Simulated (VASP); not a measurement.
# NaLaMnMoO6 (Cm) in VASP: reference runs, part 2 of 2

VASP 6.6.1. Earlier steps stand in the parts before.

## 3. Single point, PBE, collinear spin, ferromagnetic start (atoms moved at random, drawn with an rms of 0.05 Å)

The input, INCAR:

```
PREC = Accurate ; ENCUT = 520
EDIFF = 1E-7 ; ISMEAR = -1
SIGMA = 0.05 ; LREAL = F
LASPH = T ; NELM = 120
ALGO = Normal ; ISIF = 2
LWAVE = F ; LCHARG = F
ISPIN = 2 ; MAGMOM = 0 0 4 1 0 0 0 0 0 0
LORBIT = 11 ; LMAXMIX = 6
GGA = PE ; NBANDS = 56
KPAR = 4
```

The input, KPOINTS:

```
Automatic mesh
0
Gamma
  6 6 6
```

The input, POSCAR:

```
NaLaMnMoO6
1.0
    4.7224200000     -2.7368800000      0.0020400000
    4.7224200000      2.7368800000      0.0020400000
   -3.1779600000      0.0000000000      4.4700000000
Na La Mn Mo O
1 1 1 1 6
Direct
    0.2431170000      0.2545960000      0.7371120000
    0.7516180000      0.7457830000      0.2615300000
    0.4936280000      0.4956900000      0.4951150000
    0.0054440000      0.0042870000      0.0075820000
    0.2861330000      0.7799930000      0.2827380000
    0.7814340000      0.2838860000      0.2898330000
    0.2527760000      0.2481220000      0.1895950000
    0.7400580000      0.7429680000      0.8029010000
    0.2197130000      0.7179220000      0.7187710000
    0.7155130000      0.2263400000      0.7152710000
```

Potentials or basis: VASP PAW PBE potentials, release 64 (Na_pv, La, Mn_pv, Mo_sv, O).

Command:

```sh
$ cat potpaw_PBE.64/Na_pv/POTCAR potpaw_PBE.64/La/POTCAR potpaw_PBE.64/Mn_pv/POTCAR potpaw_PBE.64/Mo_sv/POTCAR potpaw_PBE.64/O/POTCAR > POTCAR
$ mpirun -np 4 vasp_std > vasp.out
```

OUTCAR:

```text
PREC = Accurate
   ENCUT = 520
   EDIFF = 1E-7
   ISMEAR = -1
   LREAL = F
   LASPH = T
   NELM = 120
   ISIF = 2
   ISPIN = 2
   LORBIT = 11
   GGA = PE

 ion  position               nearest neighbor table
   1  0.243  0.255  0.737-
   2  0.752  0.746  0.262-   8 2.48   5 2.51   6 2.52   9 2.53  10 2.56   7 2.76   7 2.77   4 3.31
                             3 3.31   3 3.31   4 3.33   4 3.34   3 3.35   4 3.42   3 3.43
   3  0.494  0.496  0.495-  10 1.91   7 1.91   8 1.93   6 1.93   9 1.94   5 1.95   2 3.31   2 3.31
                             2 3.35   2 3.43
   4  0.005  0.004  0.008-   7 1.92   5 1.95   9 1.97   6 1.97  10 2.01   8 2.05   2 3.31   2 3.33
                             2 3.34   2 3.42
   5  0.286  0.780  0.283-   3 1.95   4 1.95   2 2.51
   6  0.781  0.284  0.290-   3 1.93   4 1.97   2 2.52
   7  0.253  0.248  0.190-   3 1.91   4 1.92   2 2.76   2 2.77
   8  0.740  0.743  0.803-   3 1.93   4 2.05   2 2.48
   9  0.220  0.718  0.719-   3 1.94   4 1.97   2 2.53
  10  0.716  0.226  0.715-   3 1.91   4 2.01   2 2.56

  LATTYP: Found a base centered monoclinic cell.
 ALAT       =     9.4448408812
 B/A-ratio  =     0.5795502612
 C/A-ratio  =     0.5806930802
 COS(beta)  =    -0.5790860831

[... 2890 lines left out ...]
 -----------------------------------------------------------------------------------
      0.00790      0.03142      3.29591        -0.076421     -0.062278      0.124707
      6.24022     -0.01597      1.17209         0.297596      0.101349     -0.134288
      3.09852      0.00564      2.21518         0.426116     -0.076242      0.236217
      0.02186     -0.00317      0.03391        -0.529196      0.243539     -0.957460
      4.13616      1.35164      1.26601        -0.265657      0.133108     -0.118044
      4.10981     -1.36173      1.29773         0.094643     -0.305743     -0.490023
      1.76293     -0.01274      0.84851        -0.184446      0.179609      0.069321
      4.45188      0.00796      3.59199         0.953968      0.051194      0.747806
      2.14368      1.36354      3.21482        -0.189753      0.247657      0.052483
      2.17472     -1.33881      3.19918        -0.526849     -0.512194      0.469281
 -----------------------------------------------------------------------------------
    total drift:                               -0.000068     -0.000278      0.000040

  FREE ENERGIE OF THE ION-ELECTRON SYSTEM (eV)
  ---------------------------------------------------
  free  energy   TOTEN  =       -78.0902617164 eV

  energy  without entropy=      -78.0610181325  energy(sigma->0) =      -78.07563992

 total charge

# of ion       s       p       d       f       tot
--------------------------------------------------
    1        0.040   5.981   0.000   0.000   6.021
    2        2.003   5.698   0.543   0.233   8.478
    3        0.305   6.385   5.070   0.000  11.760
    4        2.339   6.309   3.655   0.000  12.303
    5        1.564   3.472   0.000   0.000   5.035
    6        1.563   3.467   0.000   0.000   5.030
    7        1.565   3.468   0.000   0.000   5.033
    8        1.561   3.452   0.000   0.000   5.013
    9        1.562   3.467   0.000   0.000   5.030
   10        1.562   3.461   0.000   0.000   5.022
--------------------------------------------------
tot         14.063  45.160   9.268   0.233  68.724

 magnetization (x)

# of ion       s       p       d       f       tot
--------------------------------------------------
    1       -0.000  -0.000   0.000   0.000  -0.000
    2        0.000   0.000   0.000   0.000   0.000
    3        0.000   0.000   0.026   0.000   0.026
    4        0.000   0.000  -0.011   0.000  -0.011
    5        0.000  -0.002   0.000   0.000  -0.002
    6       -0.000  -0.015   0.000   0.000  -0.015
    7        0.000   0.013   0.000   0.000   0.013
    8        0.000   0.015   0.000   0.000   0.015
    9       -0.000  -0.015   0.000   0.000  -0.015
   10       -0.000   0.002   0.000   0.000   0.002
--------------------------------------------------
tot          0.001  -0.002   0.015   0.000   0.014
```

OSZICAR:

```text
N       E                     dE             d eps       ncg     rms          rms(c)
DAV:   1     0.102213656199E+04    0.10221E+04   -0.39110E+04 31624   0.213E+03
DAV:   2     0.896764768671E+02   -0.93246E+03   -0.82441E+03 26296   0.535E+02
DAV:   3    -0.834562766676E+02   -0.17313E+03   -0.16305E+03 32240   0.208E+02
[... 24 lines left out ...]
DAV:  28    -0.780902464482E+02   -0.82349E-05   -0.12599E-05 35184   0.192E-02    0.201E-02
DAV:  29    -0.780902533416E+02   -0.68934E-05   -0.19194E-05 36352   0.243E-02    0.197E-02
DAV:  30    -0.780902561192E+02   -0.27776E-05   -0.65926E-05 36584   0.419E-02    0.861E-03
DAV:  31    -0.780902591544E+02   -0.30352E-05   -0.22420E-05 36496   0.222E-02    0.563E-03
DAV:  32    -0.780902616596E+02   -0.25051E-05   -0.34420E-06 27760   0.116E-02    0.252E-03
DAV:  33    -0.780902617164E+02   -0.56873E-07   -0.46728E-07 23656   0.395E-03
   1 F= -.78090262E+02 E0= -.78075640E+02  d E =-.292436E-01  mag=     0.0135
```

stdout:

```text
POSCAR found type information on POSCAR NaLaMnMoO
 POSCAR found :  5 types and      10 ions
 scaLAPACK will be used
 LDA part: xc-table for (Slater+PW92), standard interpolation
 POSCAR, INCAR and KPOINTS ok, starting setup
 FFT: planning ... GRIDC
 FFT: planning ... GRID_SOFT
 FFT: planning ... GRID
 WAVECAR not read
 entering main loop
```

Run time: 15 min. Hardware: 4 MPI ranks of Intel Xeon Platinum 8488C (Sapphire Rapids), shared host; peak memory 1.1 GiB.

Results:

* Free energy: -78.0903 eV
* Pressure: -2.3 GPa
* Largest force: 1.213 eV/Å
* Band gap on the k mesh: none (metal or under the smearing width)
* Net moment: 0.01 μB per cell
* Site moments: Na -0.00; La +0.00; Mn +0.03; Mo -0.01; O -0.00, -0.01, +0.01, +0.00 μB
* Valence electrons inside the program's atomic spheres: Na 6.02; La 8.48; Mn 11.76; Mo 12.30; O 5.04, 5.03, 5.01, 5.02

Forces in eV/Å, atoms in the order of the input:
```
Na  -0.076 -0.062  0.125
La   0.298  0.101 -0.134
Mn   0.426 -0.076  0.236
Mo  -0.529  0.244 -0.957
O   -0.266  0.133 -0.118
O    0.095 -0.306 -0.490
O   -0.184  0.180  0.069
O    0.954  0.051  0.748
O   -0.190  0.248  0.052
O   -0.527 -0.512  0.469
```

Caveat: the starting moments collapsed, and a magnetic state may lie lower; semilocal functionals often make such compounds metallic where correlation or magnetic order opens a gap, which also shifts bond lengths. Spin-orbit coupling is left out, which matters for the levels of La.
